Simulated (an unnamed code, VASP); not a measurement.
# NaNb2 in VASP and in the unnamed code

```
Na Nb
1.0
     0.00000    2.94980    2.94980
     2.94980    0.00000    2.94980
     2.94980    2.94980    0.00000
Na Nb
1 2
Direct
  0.00000 0.00000 0.00000
  0.25000 0.25000 0.25000
  0.75000 0.75000 0.75000
```

Alike in both runs: task relaxation of cell and atoms; functional PBE; k mesh 6 × 6 × 6; occupations gaussian, width 0.1 eV; no spin polarisation.

|  | VASP | unnamed code |
| --- | --- | --- |
| version | VASP 6.6.1 | unnamed code |
| potentials or method | VASP PAW PBE potentials, release 64 (Na_pv, Nb_sv) | scalar-relativistic, plane waves, PAW |
| plane-wave cutoff (eV) | 600 | 420 |
| valence electrons in the cell | 33 | 35 |

```csv
,VASP,unnamed code,unnamed code less VASP
"gap on the k mesh at the Fermi level, each at its own relaxed structure (eV)",none,none,-
relaxed volume (Å³/atom),21.19,21.17,-0.017
relaxed cell length with the largest relative difference (Å),4.480,4.478,-0.0012
energy change over the relaxation (meV/atom),-260,-261,-0.6
```

A gap of «none» marks a metal or a gap that the smearing closes. The two sets of potentials don't hold the same shells in valence.

Caveats: the volume moved by over 15 % (VASP).

How long it took:

- unnamed code: 3.4 s of wall time on 1 thread of an Intel Xeon 6975P-C (Granite Rapids), started by `dft run input.yaml --threads 1 --pin off --max-ram 2560MiB --backend cpu --events-out ev --progress --plain --runs-dir out`.

Each time is that of a single run on a shared host, so it is rough. The unnamed code's time covers its whole relaxation, of 5 steps. The unnamed code was a development build.
